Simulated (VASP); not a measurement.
Given:

```
CELL_PARAMETERS angstrom
      0.00000     2.71981     2.71981
      2.71981     0.00000     2.71981
      2.71981     2.71981     0.00000
ATOMIC_POSITIONS crystal
  Si 0.00000 0.00000 0.00000
  Si 0.25000 0.25000 0.25000
```

Calculation: r2SCAN meta-GGA, VASP's PBE PAW potentials (set 64) (plane waves; VASP 6.6.1). Numerical set-up: 480 eV cut-off, 8×8×8 Γ-centred mesh, Gaussian smearing of 0.050 eV, potentials Si.

Stress in GPa, positive for a compressed cell; the cube axes lie along x, y and z, and the ions stay on their sites.

| strain | σxx | σyy | σzz |
|---|---|---|---|
| none | 0.02 | 0.02 | 0.02 |
| εzz = -0.5 % | 0.33 | 0.33 | 0.87 |
| εxx = -1.5 %, εyy = -1.5 %, εzz = -1.5 % | 4.89 | 4.89 | 4.89 |

### Question
Fit C11 and C12 to these rows, and predict the stress for εxx = +2.0 %, εyy = +2.0 %, εzz = +2.0 %.

### Answer
Least squares on Δσ_i = −C11 ε_i − C12 (ε_j + ε_k) over all components shown gives C11 = 180 GPa and C12 = 72 GPa, and so σxx, σyy, σzz = -6.47, -6.47, -6.47 GPa. The run gave -5.09, -5.09, -5.09 GPa; the difference holds the non-linear terms and numerical noise.

Left out are shears, moved atoms, failed runs and, from the fit, strains over 2.5 %.

The compound is Si in the diamond structure.
